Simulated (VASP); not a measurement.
# SrPt2 (Fd-3m) in VASP: notebook

Runs on SrPt2. Level: PBEsol. Tasks: single point.

Everything below comes from runs of VASP 6.6.1. Logs are shortened: lines on timing, memory, paths and dates and some standing lists are left out, and cuts for length are marked.

## 1. The cell of the first run

It takes space group Fd-3m (No. 227, cubic). Conventional cell: a = 7.777 Å, b = 7.777 Å, c = 7.777 Å, α = 90.00°, β = 90.00°, γ = 90.00°. Within 3.6 Å of Pt (site symmetry -3m) lie 6 Pt at 2.75 Å and 6 Sr at 3.22 Å. Sr (site symmetry -43m) has 12 Pt at 3.22 Å and 4 Sr at 3.37 Å within 4.2 Å.

## 2. Single point, PBEsol

The input, INCAR:

```
ALGO     = Normal         # electronic algorithm
EDIFF    = 1E-6           # SCF threshold, eV
ENCUT    = 500            # plane-wave cutoff, eV
GGA      = PS             # functional
GGA_COMPAT= F            
ISIF     = 2              # what is computed and relaxed
ISMEAR   = 0              # smearing method
LASPH    = T              # aspherical terms in the spheres
LCHARG   = T              # write CHGCAR
LELF     = T              # ELF
LREAL    = F              # projectors in reciprocal space
LVHAR    = T            
LWAVE    = F              # write WAVECAR
NBANDS   = 39             # bands
NELM     = 120            # most SCF steps
PREC     = Accurate       # precision mode
SIGMA    = 0.0384         # smearing width, eV
```

The input, KPOINTS:

```
k-points
0
Gamma
  4 4 4
```

The input, POSCAR:

```
SrPt2
1.0
    0.0000000000      3.8883820000      3.8883820000
    3.8883820000      0.0000000000      3.8883820000
    3.8883820000      3.8883820000      0.0000000000
Pt Sr
4 2
Direct
    0.6250000000      0.6250000000      0.6250000000
    0.1250000000      0.6250000000      0.6250000000
    0.6250000000      0.6250000000      0.1250000000
    0.6250000000      0.1250000000      0.6250000000
    0.0000000000      0.0000000000      0.0000000000
    0.2500000000      0.2500000000      0.2500000000
```

Potentials or basis: VASP PAW PBE potentials, release 64 (Pt, Sr_sv).

Launch:

```sh
> cat potpaw_PBE.64/Pt/POTCAR potpaw_PBE.64/Sr_sv/POTCAR > POTCAR
> mpirun -np 1 vasp_std > vasp.out
```

OUTCAR:

```text
EDIFF = 1E-6
   ENCUT = 500
   GGA = PS
   ISIF = 2
   ISMEAR = 0
   LASPH = T
   LREAL = F
   NELM = 120
   PREC = Accurate

 ion  position               nearest neighbor table
   1  0.625  0.625  0.625-   2 2.75   3 2.75   4 2.75   3 2.75   4 2.75   2 2.75   6 3.22   5 3.22
                             6 3.22   5 3.22   6 3.22   5 3.22
   2  0.125  0.625  0.625-   1 2.75   3 2.75   4 2.75   1 2.75   3 2.75   4 2.75   5 3.22   6 3.22
                             5 3.22   5 3.22   6 3.22   6 3.22
   3  0.625  0.625  0.125-   1 2.75   1 2.75   2 2.75   4 2.75   4 2.75   2 2.75   6 3.22   5 3.22
                             6 3.22   5 3.22   6 3.22   5 3.22
   4  0.625  0.125  0.625-   1 2.75   3 2.75   1 2.75   2 2.75   3 2.75   2 2.75   5 3.22   6 3.22
                             5 3.22   6 3.22   6 3.22   5 3.22
   5  0.000  0.000  0.000-   1 3.22   3 3.22   4 3.22   1 3.22   2 3.22   3 3.22   1 3.22   2 3.22
                             4 3.22   2 3.22   3 3.22   4 3.22   6 3.37   6 3.37   6 3.37   6 3.37
   6  0.250  0.250  0.250-   2 3.22   3 3.22   4 3.22   1 3.22   2 3.22   4 3.22   1 3.22   2 3.22
                             3 3.22   1 3.22   3 3.22   4 3.22   5 3.37   5 3.37   5 3.37   5 3.37

  LATTYP: Found a face centered cubic cell.
 ALAT       =     7.7767640000

  Lattice vectors:

 A1 = (   0.0000000000,   3.8883820000,   3.8883820000)
 A2 = (   3.8883820000,   0.0000000000,   3.8883820000)
 A3 = (   3.8883820000,   3.8883820000,   0.0000000000)

Analysis of symmetry for initial positions (statically):
=====================================================================
 Subroutine PRICEL returns:
 Original cell was already a primitive cell.

 Routine SETGRP: Setting up the symmetry group for a
 face centered cubic supercell.

 Subroutine GETGRP returns: Found 48 space group operations
 (whereof 24 operations were pure point group operations)
 out of a pool of 48 trial point group operations.

The static configuration has the point symmetry T_d .
 The point group associated with its full space group is O_h .

Analysis of symmetry for dynamics (positions and initial velocities):
=====================================================================
 Subroutine PRICEL returns:
 Original cell was already a primitive cell.

 Routine SETGRP: Setting up the symmetry group for a
 face centered cubic supercell.

 Subroutine GETGRP returns: Found 48 space group operations
 (whereof 24 operations were pure point group operations)
 out of a pool of 48 trial point group operations.

The dynamic configuration has the point symmetry T_d .
 The point group associated with its full space group is O_h .

 Subroutine INISYM returns: Found 48 space group operations
 (whereof 24 operations are pure point group operations),
 and found     1 'primitive' translations

----------------------------------------------------------------------------------------

                                     Primitive cell

  volume of cell :     117.5809

  direct lattice vectors                    reciprocal lattice vectors
     0.000000000  3.888382000  3.888382000    -0.128588189  0.128588189  0.128588189
     3.888382000  0.000000000  3.888382000     0.128588189 -0.128588189  0.128588189
     3.888382000  3.888382000  0.000000000     0.128588189  0.128588189 -0.128588189

  length of vectors
     5.499002560  5.499002560  5.499002560     0.222721277  0.222721277  0.222721277

  position of ions in fractional coordinates (direct lattice)
     0.625000000  0.625000000  0.625000000
     0.125000000  0.625000000  0.625000000
     0.625000000  0.625000000  0.125000000
     0.625000000  0.125000000  0.625000000
     0.000000000  0.000000000  0.000000000
     0.250000000  0.250000000  0.250000000

  ion indices of the primitive-cell ions
   primitive index   ion index
                 1           1
                 2           2
                 3           3
                 4           4
                 5           5
                 6           6

----------------------------------------------------------------------------------------

 KPOINTS: k-points

Automatic generation of k-mesh.
 Grid dimensions read from file:
 generate k-points for:    4    4    4

 Generating k-lattice:

  Cartesian coordinates                     Fractional coordinates (reciprocal lattice)
    -0.032147047  0.032147047  0.032147047     0.250000000  0.000000000  0.000000000
     0.032147047 -0.032147047  0.032147047     0.000000000  0.250000000  0.000000000
     0.032147047  0.032147047 -0.032147047     0.000000000  0.000000000  0.250000000

  Length of vectors
     0.055680319  0.055680319  0.055680319

  Shift w.r.t. Gamma in fractional coordinates (k-lattice)
     0.000000000  0.000000000  0.000000000

 Subroutine IBZKPT returns following result:
 ===========================================

 Found      8 irreducible k-points:

 Following reciprocal coordinates:
            Coordinates               Weight
  0.000000  0.000000  0.000000      1.000000
  0.250000  0.000000  0.000000      8.000000
  0.500000  0.000000  0.000000      4.000000
  0.250000  0.250000  0.000000      6.000000
  0.500000  0.250000  0.000000     24.000000
 -0.250000  0.250000  0.000000     12.000000
  0.500000  0.500000  0.000000      3.000000
 -0.250000  0.500000  0.250000      6.000000
   k-points           NKPTS =      8   k-points in BZ     NKDIM =      8   number of bands    NBANDS=     39
   number of dos      NEDOS =    301   number of ions     NIONS =      6
   total plane-waves  NPLWV =  64000
   dimension x,y,z NGX =    40 NGY =   40 NGZ =   40
   dimension x,y,z NGXF=    80 NGYF=   80 NGZF=   80
   ions per type =               4   2
   NGX,Y,Z   is equivalent  to a cutoff of  12.09, 12.09, 12.09 a.u.
   NGXF,Y,Z  is equivalent  to a cutoff of  24.19, 24.19, 24.19 a.u.
 SYSTEM =  unknown system
   PREC   = accura    normal or accurate (medium, high low for compatibility)
   ISTART =      0    job   : 0-new  1-cont  2-samecut
   ICHARG =      2    charge: 1-file 2-atom 10-const
   ISPIN  =      1    spin polarized calculation?
   LNONCOLLINEAR =      F non collinear calculations
   LSORBIT =      F    spin-orbit coupling
   LASPH  =      T    aspherical Exc in radial PAW
   ENCUT  =  500.0 eV  36.75 Ry    6.06 a.u.  10.03 10.03 10.03*2*pi/ulx,y,z
   NELM   =    120;   NELMIN=  2; NELMDL= -5     # of ELM steps
   EDIFF  = 0.1E-05   stopping-criterion for ELM
   LREAL  =      F    real-space projection
   EDIFFG = 0.1E-04   stopping-criterion for IOM
   NSW    =      0    number of steps for IOM
   IBRION =     -1    ionic relax: 0-MD 1-quasi-New 2-CG
   NFREE  =      0    steps in history (QN), initial steepest desc. (CG)
   ISIF   =      2    stress and relaxation
   ISYM   =      2    0-nonsym 1-usesym 2-fastsym
   POTIM  = 0.5000    time-step for ionic-motion
   TEBEG  =    0.0;   TEEND  =   0.0 temperature during run
   PSTRESS=    0.0 pullay stress
   NELECT =      60.0000    total number of electrons
   NUPDOWN=      -1.0000    fix difference up-down
   EMIN   =  10.00;   EMAX   =-10.00  energy-range for DOS
   EFERMI =   0.00;   METHOD = LEGACY
   ISMEAR =     0;   SIGMA  =   0.04  broadening in eV -4-tet -1-fermi 0-gaus
   EFERMI_NEDOS =   21; number of points for ismear=-14 and -15
   IALGO  =     38    algorithm
   IMIX   =      4    mixing-type and parameters
     AMIX     =   0.40;   BMIX     =  1.00
     AMIX_MAG =   1.60;   BMIX_MAG =  1.00
  volume/ion in A,a.u.               =      19.60       132.25
  Fermi-wavevector in a.u.,A,eV,Ry     =   1.308217  2.472171 23.285428  1.711431
  Thomas-Fermi vector in A             =   2.438898
   LORBIT       =      0    0 simple, 1 ext, 2 COOP (PROOUT), +10 PAW based schemes
   GGA     = PS    functional components
   LHFCALC =     F    Hartree Fock is set to
   AEXX    =    0.0000 exact exchange contribution
   IVDW    =     0    specifies the selected vdW correction
   LEPSILON=     F    determine dielectric tensor
   LRPA    =     F    only Hartree local field effects (RPA)
 non-spin polarized calculation
 Gauss-broadening in eV      SIGMA  =   0.04
  energy-cutoff  :      500.00
  volume of cell :      117.58
 maximum number of plane-waves:      3002
   NGX = 21   NGY = 21   NGZ = 21

 number of electron      60.0000000 magnetization

 Free energy of the ion-electron system (eV)
  ---------------------------------------------------
  ext. energy  EPLUGINS =         0.00000000
  ---------------------------------------------------
  free energy    TOTEN  =       -36.71071852 eV

  energy without entropy =      -36.70563039  energy(sigma->0) =      -36.70817445

 E-fermi :   7.3436     XC(G=0): -11.7761

 val. band max:        7.0487392990   @ k =  -0.2500   0.2500   0.0000
 cond. band min:       7.3698275352   @ k =   0.5000   0.2500   0.0000
 fundamental gap:      0.3210882362
 Fermi energy:         7.3435592338

 k-point     1 :       0.0000    0.0000    0.0000
  band No.  band energies     occupation
      1     -27.5904      2.00000
      2     -27.4019      2.00000
      3      -9.9416      2.00000
      4      -9.9416      2.00000
      5      -9.9416      2.00000
      6      -9.4507      2.00000
[... 31 lines left out ...]
     38      10.7378      0.00000
     39      14.3102      0.00000

 k-point     2 :       0.2500    0.0000    0.0000
  band No.  band energies     occupation
      1     -27.5701      2.00000
      2     -27.4220      2.00000
      3      -9.9636      2.00000
      4      -9.9636      2.00000
      5      -9.9481      2.00000
      6      -9.4708      2.00000
[... 241 lines left out ...]
     38      11.4536      0.00000
     39      13.5937      0.00000

 k-point     8 :      -0.2500    0.5000    0.2500
  band No.  band energies     occupation
      1     -27.4958      2.00000
      2     -27.4958      2.00000
      3     -10.0722      2.00000
      4     -10.0722      2.00000
      5      -9.7010      2.00000
      6      -9.7010      2.00000
[... 31 lines left out ...]
     38      11.7914      0.00000
     39      13.1544      0.00000

------------------------ aborting loop because EDIFF is reached ----------------------------------------

  FORCE on cell =-STRESS in cart. coord.  units (eV):
  Direction    XX          YY          ZZ          XY          YZ          ZX
  --------------------------------------------------------------------------------------
  -------------------------------------------------------------------------------------
  Total       -0.9002378     -0.9002378     -0.9002378     -0.0000000     -0.0000000     -0.0000000
  in kB      -12.2667936    -12.2667936    -12.2667936     -0.0000000     -0.0000000     -0.0000000
  external PRESSURE =     -12.2667936 kB  Pullay stress =       0.0000000 kB

 VOLUME and BASIS-vectors are now :
 -----------------------------------------------------------------------------
  energy-cutoff  :      500.00
  volume of cell :      117.58
      direct lattice vectors                 reciprocal lattice vectors
     0.000000000  3.888382000  3.888382000    -0.128588189  0.128588189  0.128588189
     3.888382000  0.000000000  3.888382000     0.128588189 -0.128588189  0.128588189
     3.888382000  3.888382000  0.000000000     0.128588189  0.128588189 -0.128588189

 POSITION                                       TOTAL-FORCE (eV/Angst)
 -----------------------------------------------------------------------------------
      4.86048      4.86048      4.86048        -0.000000      0.000000     -0.000000
      4.86048      2.91629      2.91629        -0.000000      0.000000     -0.000000
      2.91629      2.91629      4.86048        -0.000000      0.000000     -0.000000
      2.91629      4.86048      2.91629        -0.000000      0.000000     -0.000000
      0.00000      0.00000      0.00000        -0.000000      0.000000      0.000000
      1.94419      1.94419      1.94419         0.000000     -0.000000     -0.000000
 -----------------------------------------------------------------------------------
    total drift:                                0.000000      0.000000      0.000000

  FREE ENERGIE OF THE ION-ELECTRON SYSTEM (eV)
  ---------------------------------------------------
  free  energy   TOTEN  =       -36.7107185192 eV

  energy  without entropy=      -36.7056303860  energy(sigma->0) =      -36.70817445
```

It took 35 s on 1 thread of Intel Xeon 8481C, shared host; peak memory 0.25 GiB.

What came out:

```yaml
Free_energy: -36.7107 eV
Pressure: -1.2 GPa
Band_gap_on_the_k_mesh: zero (bands 30 and 31 overlap by 0.86 eV)
```

Levels at points of the mesh, in eV from the Fermi level:
| k point | band 26 | band 27 | band 28 | band 29 | band 30 | band 31 | band 32 | band 33 | band 34 | band 35 |
| --- | --- | --- | --- | --- | --- | --- | --- | --- | --- | --- |
| (0.00, 0.00, 0.00) | -1.50 | 0.16 | 0.16 | 0.57 | 0.57 | 0.57 | 0.63 | 0.63 | 0.63 | 0.64 |
| (0.50, 0.00, 0.00) | -1.67 | -1.67 | -1.32 | -1.32 | 0.57 | 1.02 | 1.74 | 1.74 | 2.45 | 2.45 |
| (0.50, 0.50, 0.00) | -2.64 | -1.54 | -1.54 | -1.46 | -1.46 | 0.83 | 0.83 | 2.40 | 2.40 | 3.58 |

Caveat: the PAW data sets were made with another functional, which shifts forces and pressure a little; spin-orbit coupling is left out, which moves the levels of the heavy elements.

[end of part 1 of 2]

The gap in the log of VASP goes by the Fermi energy; the results here count the filled bands.